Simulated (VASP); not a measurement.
# RbCuBr3 (Pm-3m) in VASP: single point with r2SCAN

Aim: the single point of RbCuBr3 with r2SCAN.

All numbers are computed with VASP 6.6.1; they aren't measurements. Logs are shortened: lines on timing, memory, paths and dates and some standing lists are left out, and cuts for length are marked.

## (1) The cell of the first run

The structure is cubic, space group Pm-3m (No. 221). The conventional cell has a = 5.302 Å, b = 5.302 Å, c = 5.302 Å, α = 90.00°, β = 90.00°, γ = 90.00°. Cu (site symmetry m-3m) has 6 Br at 2.65 Å within 3.5 Å. Within 3.5 Å of Br (site symmetry 4/mmm) lie 2 Cu at 2.65 Å. Rb (site symmetry m-3m) has 12 Br at 3.75 Å and 8 Cu at 4.59 Å within 4.9 Å.

## (2) Single point, r2SCAN, collinear spin

File POSCAR:

```
RbCuBr3
1.0
    5.3021262900      0.0000000000      0.0000000000
    0.0000000000      5.3021262900      0.0000000000
    0.0000000000      0.0000000000      5.3021262900
Cu Br Rb
1 3 1
Direct
    0.0000000000      0.0000000000      0.0000000000
    0.5000000000      0.0000000000      0.0000000000
    0.0000000000      0.5000000000      0.0000000000
    0.0000000000      0.0000000000      0.5000000000
    0.5000000000      0.5000000000      0.5000000000
```

File INCAR.step1:

```
  PREC = Accurate
  ENCUT = 520
  ISMEAR = -1
  SIGMA = 0.1
  LREAL = False
  LASPH = True
  NELM = 150
  ISPIN = 2
  MAGMOM = 1 0 0 0 0
  LMAXMIX = 4
  NBANDS = 32
  GGA = PE
  ALGO = Normal
  EDIFF = 1E-4
  LWAVE = True
  LCHARG = False
```

File INCAR.step2:

```
  PREC = Accurate
  ENCUT = 520
  EDIFF = 1E-6
  ISMEAR = -1
  SIGMA = 0.1
  LREAL = False
  LASPH = True
  NELM = 150
  ALGO = Normal
  ISIF = 2
  LWAVE = False
  LCHARG = True
  ISPIN = 2
  MAGMOM = 1 0 0 0 0
  LORBIT = 11
  LMAXMIX = 4
  METAGGA = R2SCAN
  LMIXTAU = True
  LELF = True
  LVHAR = True
  NBANDS = 32
  ISTART = 1
```

File KPOINTS:

```
regular mesh
0
Gamma
  5 5 5
```

Potentials or basis: VASP PAW PBE potentials, release 64 (Cu, Br, Rb_sv).

The run is started by

```bash
> cat potpaw_PBE.64/Cu/POTCAR potpaw_PBE.64/Br/POTCAR potpaw_PBE.64/Rb_sv/POTCAR > POTCAR
> cp INCAR.step1 INCAR
> mpirun -np 1 vasp_std > vasp.out
> cp INCAR.step2 INCAR
> mpirun -np 1 vasp_std > vasp.out
```

OUTCAR:

```text
PREC = Accurate
   ENCUT = 520
   EDIFF = 1E-6
   ISMEAR = -1
   LREAL = False
   LASPH = True
   NELM = 150
   ISIF = 2
   ISPIN = 2
   LORBIT = 11
   METAGGA = R2SCAN
   ISTART = 1

 ion  position               nearest neighbor table
   1  0.000  0.000  0.000-   2 2.65   3 2.65   4 2.65   4 2.65   3 2.65   2 2.65
   2  0.500  0.000  0.000-   1 2.65   1 2.65   5 3.75   5 3.75   5 3.75   5 3.75
   3  0.000  0.500  0.000-   1 2.65   1 2.65   5 3.75   5 3.75   5 3.75   5 3.75
   4  0.000  0.000  0.500-   1 2.65   1 2.65   5 3.75   5 3.75   5 3.75   5 3.75
   5  0.500  0.500  0.500-   2 3.75   3 3.75   4 3.75   2 3.75   3 3.75   2 3.75   4 3.75   2 3.75
                             3 3.75   4 3.75   3 3.75   4 3.75

  LATTYP: Found a simple cubic cell.
 ALAT       =     5.3021262900

  Lattice vectors:

 A1 = (   5.3021262900,   0.0000000000,   0.0000000000)
 A2 = (   0.0000000000,   5.3021262900,   0.0000000000)
 A3 = (   0.0000000000,   0.0000000000,   5.3021262900)

Analysis of symmetry for initial positions (statically):
=====================================================================
 Subroutine PRICEL returns:
 Original cell was already a primitive cell.

 Routine SETGRP: Setting up the symmetry group for a
 simple cubic supercell.

 Subroutine GETGRP returns: Found 48 space group operations
 (whereof 48 operations were pure point group operations)
 out of a pool of 48 trial point group operations.

The static configuration has the point symmetry O_h .

Analysis of symmetry for dynamics (positions and initial velocities):
=====================================================================
 Subroutine PRICEL returns:
 Original cell was already a primitive cell.

 Routine SETGRP: Setting up the symmetry group for a
 simple cubic supercell.

 Subroutine GETGRP returns: Found 48 space group operations
 (whereof 48 operations were pure point group operations)
 out of a pool of 48 trial point group operations.

The dynamic configuration has the point symmetry O_h .

Analysis of structural, dynamic, and magnetic symmetry:
=====================================================================
 Subroutine PRICEL returns:
 Original cell was already a primitive cell.

 Routine SETGRP: Setting up the symmetry group for a
 simple cubic supercell.

 Subroutine GETGRP returns: Found 48 space group operations
 (whereof 48 operations were pure point group operations)
 out of a pool of 48 trial point group operations.

The overall configuration has the point symmetry O_h .

 Subroutine INISYM returns: Found 48 space group operations
 (whereof 48 operations are pure point group operations),
 and found     1 'primitive' translations

----------------------------------------------------------------------------------------

                                     Primitive cell

  volume of cell :     149.0563

  direct lattice vectors                    reciprocal lattice vectors
     5.302126290  0.000000000  0.000000000     0.188603580  0.000000000  0.000000000
     0.000000000  5.302126290  0.000000000     0.000000000  0.188603580  0.000000000
     0.000000000  0.000000000  5.302126290     0.000000000  0.000000000  0.188603580

  length of vectors
     5.302126290  5.302126290  5.302126290     0.188603580  0.188603580  0.188603580

  position of ions in fractional coordinates (direct lattice)
     0.000000000  0.000000000  0.000000000
     0.500000000  0.000000000  0.000000000
     0.000000000  0.500000000  0.000000000
     0.000000000  0.000000000  0.500000000
     0.500000000  0.500000000  0.500000000

  ion indices of the primitive-cell ions
   primitive index   ion index
                 1           1
                 2           2
                 3           3
                 4           4
                 5           5

----------------------------------------------------------------------------------------

 KPOINTS: regular mesh
[... 24 lines left out ...]
            Coordinates               Weight
  0.000000  0.000000  0.000000      1.000000
  0.200000  0.000000  0.000000      6.000000
  0.400000  0.000000  0.000000      6.000000
  0.200000  0.200000  0.000000     12.000000
  0.400000  0.200000  0.000000     24.000000
  0.400000  0.400000  0.000000     12.000000
  0.200000  0.200000  0.200000      8.000000
  0.400000  0.200000  0.200000     24.000000
  0.400000  0.400000  0.200000     24.000000
  0.400000  0.400000  0.400000      8.000000
   k-points           NKPTS =     10   k-points in BZ     NKDIM =     10   number of bands    NBANDS=     32
   number of dos      NEDOS =    301   number of ions     NIONS =      5
   total plane-waves  NPLWV =  64000
   dimension x,y,z NGX =    40 NGY =   40 NGZ =   40
   dimension x,y,z NGXF=    80 NGYF=   80 NGZF=   80
   ions per type =               1   3   1
   NGX,Y,Z   is equivalent  to a cutoff of  12.54, 12.54, 12.54 a.u.
   NGXF,Y,Z  is equivalent  to a cutoff of  25.08, 25.08, 25.08 a.u.
 SYSTEM =  unknown system
   PREC   = accura    normal or accurate (medium, high low for compatibility)
   ISTART =      1    job   : 0-new  1-cont  2-samecut
   ICHARG =      0    charge: 1-file 2-atom 10-const
   ISPIN  =      2    spin polarized calculation?
   LNONCOLLINEAR =      F non collinear calculations
   LSORBIT =      F    spin-orbit coupling
   LASPH  =      T    aspherical Exc in radial PAW
   ENCUT  =  520.0 eV  38.22 Ry    6.18 a.u.   9.86  9.86  9.86*2*pi/ulx,y,z
   NELM   =    150;   NELMIN=  2; NELMDL=  0     # of ELM steps
   EDIFF  = 0.1E-05   stopping-criterion for ELM
   LREAL  =      F    real-space projection
   EDIFFG = 0.1E-04   stopping-criterion for IOM
   NSW    =      0    number of steps for IOM
   IBRION =     -1    ionic relax: 0-MD 1-quasi-New 2-CG
   NFREE  =      0    steps in history (QN), initial steepest desc. (CG)
   ISIF   =      2    stress and relaxation
   ISYM   =      2    0-nonsym 1-usesym 2-fastsym
   POTIM  = 0.5000    time-step for ionic-motion
   TEBEG  =    0.0;   TEEND  =   0.0 temperature during run
   PSTRESS=    0.0 pullay stress
   NELECT =      41.0000    total number of electrons
   NUPDOWN=      -1.0000    fix difference up-down
   EMIN   =  10.00;   EMAX   =-10.00  energy-range for DOS
   EFERMI =   0.00;   METHOD = LEGACY
   ISMEAR =    -1;   SIGMA  =   0.10  broadening in eV -4-tet -1-fermi 0-gaus
   EFERMI_NEDOS =   21; number of points for ismear=-14 and -15
   IALGO  =     38    algorithm
   IMIX   =      4    mixing-type and parameters
     AMIX     =   0.40;   BMIX     =  1.00
     AMIX_MAG =   1.60;   BMIX_MAG =  1.00
  volume/ion in A,a.u.               =      29.81       201.18
  Fermi-wavevector in a.u.,A,eV,Ry     =   1.064681  2.011955 15.422816  1.133545
  Thomas-Fermi vector in A             =   2.200207
   LORBIT       =     11    0 simple, 1 ext, 2 COOP (PROOUT), +10 PAW based schemes
   METAGGA = R2SCAN    functional components
   LHFCALC =     F    Hartree Fock is set to
   AEXX    =    0.0000 exact exchange contribution
   IVDW    =     0    specifies the selected vdW correction
   LEPSILON=     F    determine dielectric tensor
   LRPA    =     F    only Hartree local field effects (RPA)
 spin polarized calculation
  energy-cutoff  :      520.00
  volume of cell :      149.06
 maximum number of plane-waves:      4036
 NGX is ok and might be reduce to    40
   NGX = 19   NGY = 19   NGZ = 19

 number of electron      41.0000024 magnetization       0.0000015

 number of electron      41.0000024 magnetization      -0.0000004

 Free energy of the ion-electron system (eV)
  ---------------------------------------------------
  ext. energy  EPLUGINS =         0.00000000
  ---------------------------------------------------
  free energy    TOTEN  =       -69.72959675 eV

  energy without entropy =      -69.67017789  energy(sigma->0) =      -69.69988732

 E-fermi :   0.0124     XC(G=0):  -8.8060

 val. band max:       -0.1007979776   @ k =   0.4000   0.2000   0.2000
 cond. band min:       0.4363723442   @ k =   0.4000   0.4000   0.4000
 fundamental gap:      0.5371703219
 Fermi energy:         0.0124297524

 spin component 1

 k-point     1 :       0.0000    0.0000    0.0000
  band No.  band energies     occupation
      1     -26.0008      1.00000
      2     -14.5663      1.00000
      3     -13.8119      1.00000
      4     -13.8119      1.00000
      5      -9.5586      1.00000
      6      -9.5586      1.00000
[... 339 lines left out ...]
     31       9.7702      0.00000
     32      10.7899      0.00000
 Fermi energy:         0.0124297524

 spin component 2

 k-point     1 :       0.0000    0.0000    0.0000
  band No.  band energies     occupation
      1     -26.0008      1.00000
      2     -14.5663      1.00000
      3     -13.8119      1.00000
      4     -13.8119      1.00000
      5      -9.5586      1.00000
      6      -9.5586      1.00000
[... 339 lines left out ...]
     31       9.7702      0.00000
     32      10.7899      0.00000

------------------------ aborting loop because EDIFF is reached ----------------------------------------

  FORCE on cell =-STRESS in cart. coord.  units (eV):
  Direction    XX          YY          ZZ          XY          YZ          ZX
  --------------------------------------------------------------------------------------
  -------------------------------------------------------------------------------------
  Total       -2.3788038     -2.3788038     -2.3788038      0.0000000      0.0000000     -0.0000000
  in kB      -25.5693099    -25.5693099    -25.5693099      0.0000000      0.0000000     -0.0000000
  external PRESSURE =     -25.5693099 kB  Pullay stress =       0.0000000 kB

 VOLUME and BASIS-vectors are now :
 -----------------------------------------------------------------------------
  energy-cutoff  :      520.00
  volume of cell :      149.06
      direct lattice vectors                 reciprocal lattice vectors
     5.302126290  0.000000000  0.000000000     0.188603580  0.000000000  0.000000000
     0.000000000  5.302126290  0.000000000     0.000000000  0.188603580  0.000000000
     0.000000000  0.000000000  5.302126290     0.000000000  0.000000000  0.188603580

 POSITION                                       TOTAL-FORCE (eV/Angst)
 -----------------------------------------------------------------------------------
      0.00000      0.00000      0.00000         0.000000      0.000000      0.000000
      2.65106      0.00000      0.00000         0.000000      0.000000      0.000000
      0.00000      2.65106      0.00000         0.000000      0.000000      0.000000
      0.00000      0.00000      2.65106         0.000000      0.000000      0.000000
      2.65106      2.65106      2.65106         0.000000      0.000000      0.000000
 -----------------------------------------------------------------------------------
    total drift:                               -0.000000      0.000000     -0.000000

  FREE ENERGIE OF THE ION-ELECTRON SYSTEM (eV)
  ---------------------------------------------------
  free  energy   TOTEN  =       -69.7295967466 eV

  energy  without entropy=      -69.6701778926  energy(sigma->0) =      -69.69988732

 total charge

# of ion       s       p       d       tot
------------------------------------------
    1        0.271   0.211   9.190   9.672
    2        1.608   3.255   0.012   4.876
    3        1.608   3.255   0.012   4.876
    4        1.608   3.255   0.012   4.876
    5        1.936   5.408   0.013   7.357
--------------------------------------------------
tot          7.033  15.385   9.239  31.656

 magnetization (x)

# of ion       s       p       d       tot
------------------------------------------
    1       -0.000  -0.000  -0.000  -0.000
    2        0.000  -0.000  -0.000  -0.000
    3        0.000  -0.000  -0.000  -0.000
    4        0.000  -0.000  -0.000  -0.000
    5       -0.000   0.000  -0.000   0.000
--------------------------------------------------
tot         -0.000   0.000  -0.000  -0.000
```

It took 5.2 min on 1 thread of AMD EPYC 7R13 (Zen 3), shared host; peak memory 0.32 GiB.

Results:

* Free energy: -69.7296 eV
* Pressure: -2.6 GPa
* Net moment: 0.00 μB per cell
* Valence electrons inside the program's atomic spheres: Cu 9.67; Br 4.88; Rb 7.36

Levels at points of the mesh, in eV from the Fermi level:
Spin up:
| k point | band 17 | band 18 | band 19 | band 20 | band 21 | band 22 | band 23 | band 24 | band 25 | band 26 |
| --- | --- | --- | --- | --- | --- | --- | --- | --- | --- | --- |
| (0.00, 0.00, 0.00) | -1.10 | -1.10 | -0.71 | -0.71 | -0.71 | 2.14 | 5.12 | 6.32 | 6.32 | 7.45 |
Spin down:
| k point | band 18 | band 19 | band 20 | band 21 | band 22 | band 23 | band 24 | band 25 |
| --- | --- | --- | --- | --- | --- | --- | --- | --- |
| (0.00, 0.00, 0.00) | -1.10 | -0.71 | -0.71 | -0.71 | 2.14 | 5.12 | 6.32 | 6.32 |

Caveat: the PAW data sets were made with another functional, which shifts forces and pressure a little.
